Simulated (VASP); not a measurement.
Output of a VASP run:

OSZICAR:
```
...
DAV:   2    -0.576188468183E+02   -0.90314E-02   -0.18248E-01  1901   0.204E+00    0.327E-01
DAV:   3    -0.576141339928E+02    0.47128E-02   -0.53019E-02  1652   0.111E+00    0.200E-01
DAV:   4    -0.576124869961E+02    0.16470E-02   -0.12391E-02  1988   0.565E-01    0.244E-01
DAV:   5    -0.576127800458E+02   -0.29305E-03   -0.23980E-03  2212   0.219E-01    0.190E-01
DAV:   6    -0.576126637857E+02    0.11626E-03   -0.47934E-04  1760   0.972E-02    0.670E-02
DAV:   7    -0.576125988260E+02    0.64960E-04   -0.42966E-04  1669   0.780E-02    0.621E-02
DAV:   8    -0.576126010049E+02   -0.21789E-05   -0.38714E-05  1614   0.278E-02
   4 F= -.57612601E+02 E0= -.57614161E+02  d E =-.208218E-01
       N       E                     dE             d eps       ncg     rms          rms(c)
DAV:   1    -0.576564964307E+02   -0.43898E-01   -0.23626E+00  1394   0.682E+00    0.414E-01
DAV:   2    -0.576620822613E+02   -0.55858E-02   -0.10677E-01  1869   0.154E+00    0.304E-01
DAV:   3    -0.576584090503E+02    0.36732E-02   -0.28428E-02  1650   0.807E-01    0.165E-01
DAV:   4    -0.576579547957E+02    0.45425E-03   -0.59397E-03  1954   0.392E-01    0.207E-01
DAV:   5    -0.576581567591E+02   -0.20196E-03   -0.13272E-03  2258   0.158E-01    0.129E-01
DAV:   6    -0.576579114742E+02    0.24528E-03   -0.66223E-04  1618   0.110E-01    0.348E-02
DAV:   7    -0.576578985180E+02    0.12956E-04   -0.22368E-04  1762   0.555E-02    0.421E-02
DAV:   8    -0.576579000676E+02   -0.15497E-05   -0.13254E-05   984   0.184E-02
   5 F= -.57657900E+02 E0= -.57659641E+02  d E =-.661209E-01
       N       E                     dE             d eps       ncg     rms          rms(c)
DAV:   1    -0.576672981546E+02   -0.93996E-02   -0.16025E-01  1411   0.181E+00    0.113E-01
DAV:   2    -0.576674635412E+02   -0.16539E-03   -0.53782E-03  1850   0.358E-01    0.665E-02
DAV:   3    -0.576674454285E+02    0.18113E-04   -0.57306E-04  1916   0.120E-01    0.397E-02
DAV:   4    -0.576674495457E+02   -0.41173E-05   -0.39237E-04  1629   0.941E-02    0.388E-02
DAV:   5    -0.576674174161E+02    0.32130E-04   -0.17257E-04  1791   0.640E-02    0.108E-02
DAV:   6    -0.576674201896E+02   -0.27735E-05   -0.36764E-05  1290   0.284E-02
   6 F= -.57667420E+02 E0= -.57669137E+02  d E =-.952012E-02
       N       E                     dE             d eps       ncg     rms          rms(c)
DAV:   1    -0.576709268983E+02   -0.35095E-02   -0.19102E-01  1411   0.197E+00    0.112E-01
DAV:   2    -0.576711541848E+02   -0.22729E-03   -0.63986E-03  1874   0.390E-01    0.572E-02
DAV:   3    -0.576711359476E+02    0.18237E-04   -0.60824E-04  2022   0.123E-01    0.449E-02
DAV:   4    -0.576711253581E+02    0.10590E-04   -0.26211E-04  1705   0.777E-02    0.378E-02
DAV:   5    -0.576711129803E+02    0.12378E-04   -0.12693E-04  1748   0.536E-02    0.104E-02
DAV:   6    -0.576711128564E+02    0.12398E-06   -0.34373E-05  1390   0.291E-02
   7 F= -.57671113E+02 E0= -.57672725E+02  d E =-.132128E-01
       N       E                     dE             d eps       ncg     rms          rms(c)
DAV:   1    -0.576724885157E+02   -0.13755E-02   -0.31055E-02  1432   0.788E-01    0.453E-02
DAV:   2    -0.576725308433E+02   -0.42328E-04   -0.11711E-03  1864   0.168E-01    0.236E-02
DAV:   3    -0.576725232113E+02    0.76319E-05   -0.15181E-04  1841   0.618E-02    0.177E-02
DAV:   4    -0.576725152699E+02    0.79414E-05   -0.62645E-05  1483   0.395E-02
   8 F= -.57672515E+02 E0= -.57674054E+02  d E =-.140241E-02
```

### OUTCAR
```
------------------------ aborting loop because EDIFF is reached ----------------------------------------
  FORCE on cell =-STRESS in cart. coord.  units (eV):
  Direction    XX          YY          ZZ          XY          YZ          ZX
  --------------------------------------------------------------------------------------
  Total       -2.4291408     -2.6764699      0.4130774      0.1382618      0.0738988      0.1652426
  in kB       -7.2730159     -8.0135364      1.2367824      0.4139654      0.2212580      0.4947479
  external PRESSURE =      -4.6832566 kB  Pullay stress =       0.0000000 kB
  volume of cell :      535.12
      direct lattice vectors                 reciprocal lattice vectors
     4.942784671  0.000000000  0.000000000     0.202315105 -0.180956136  0.000000000
     3.295189449  3.684133711  0.000000000     0.000000000  0.271434231  0.000000000
     0.000000000  0.000000000 29.386080483     0.000000000  0.000000000  0.034029717
 POSITION                                       TOTAL-FORCE (eV/Angst)
 -----------------------------------------------------------------------------------
      6.15086      2.75075      8.03419        -0.010674     -0.004774     -0.014707
      0.39361      0.17603      8.71643        -0.009626     -0.004305     -0.019374
      2.89027      1.29257      9.71866        -0.015613     -0.006983     -0.000621
      5.34476      2.39025     10.63277         0.007893      0.003530     -0.005730
      7.85361      3.51224     11.52140         0.018094      0.008092     -0.006403
      2.08457      0.93225     12.41785         0.008401      0.003757      0.012467
      4.54563      2.03287     13.34094         0.004011      0.001794     -0.000153
      7.01212      3.13591     14.24685         0.018004      0.008052     -0.011604
      1.22586      0.54822     15.13923        -0.018004     -0.008052      0.011604
      3.69235      1.65127     16.04514        -0.004011     -0.001794      0.000153
      6.15340      2.75188     16.96823        -0.008401     -0.003757     -0.012467
      0.38436      0.17189     17.86468        -0.018094     -0.008092      0.006403
      2.89321      1.29388     18.75331        -0.007893     -0.003530      0.005730
      5.34770      2.39157     19.66742         0.015613      0.006983      0.000621
      7.84436      3.50811     20.66965         0.009626      0.004305      0.019374
      2.08711      0.93339     21.35189         0.010674      0.004774      0.014707
 -----------------------------------------------------------------------------------
    total drift:                                0.000000      0.000000      0.000000
  FREE ENERGIE OF THE ION-ELECTRON SYSTEM (eV)
  ---------------------------------------------------
  free  energy   TOTEN  =       -57.6725152699 eV

  energy  without entropy=      -57.6771325708  energy(sigma->0) =      -57.67405437

 reached required accuracy - stopping structural energy minimisation
```
(Selected blocks of OUTCAR.)

### POSCAR
```
Al(210) slab
1
    4.9427846712    -0.0000000000    -0.0000000000
    3.2951894487     3.6841337109     0.0000000000
    0.0000000000     0.0000000000    29.3860804829
Al
16
Direct
  0.7500000000   0.7500000000   0.2696810000
  0.0500000000   0.0500000000   0.3003900000
  0.3500000000   0.3500000000   0.3310990000
  0.6500000000   0.6500000000   0.3618080000
  0.9500000000   0.9500000000   0.3925180000
  0.2500000000   0.2500000000   0.4232270000
  0.5500000000   0.5500000000   0.4539360000
  0.8500000000   0.8500000000   0.4846450000
  0.1500000000   0.1500000000   0.5153550000
  0.4500000000   0.4500000000   0.5460640000
  0.7500000000   0.7500000000   0.5767730000
  0.0500000000   0.0500000000   0.6074820000
  0.3500000000   0.3500000000   0.6381920000
  0.6500000000   0.6500000000   0.6689010000
  0.9500000000   0.9500000000   0.6996100000
  0.2500000000   0.2500000000   0.7303190000
```

Task: Write an INCAR and KPOINTS that could have produced this output.

Result: This is not unique; one that fits is the input of the run itself, PBE GGA, plane waves, VASP's PBE PAW potentials (set 64).

**INCAR**
```
SYSTEM = Al(210) slab
PREC = Normal
ENCUT = 400
EDIFF = 1E-5
NELM = 100
ALGO = Normal
LREAL = .FALSE.
LASPH = .TRUE.
ISMEAR = 1
SIGMA = 0.1
GGA = PE
LWAVE = .TRUE.
LCHARG = .FALSE.
NELMIN = 4
LDIPOL = .TRUE.
IDIPOL = 3
DIPOL = 0.5 0.5 0.5
IBRION = 2
ISIF = 2
NSW = 50
EDIFFG = -0.03
```

File KPOINTS:
```
Regular mesh
0
G
8 8 1
```

POTCAR, in this order: Al (PBE.64 set). Program: vasp_std.

The cell is a thin slab with vacuum, built from Al (fcc): (210) face.
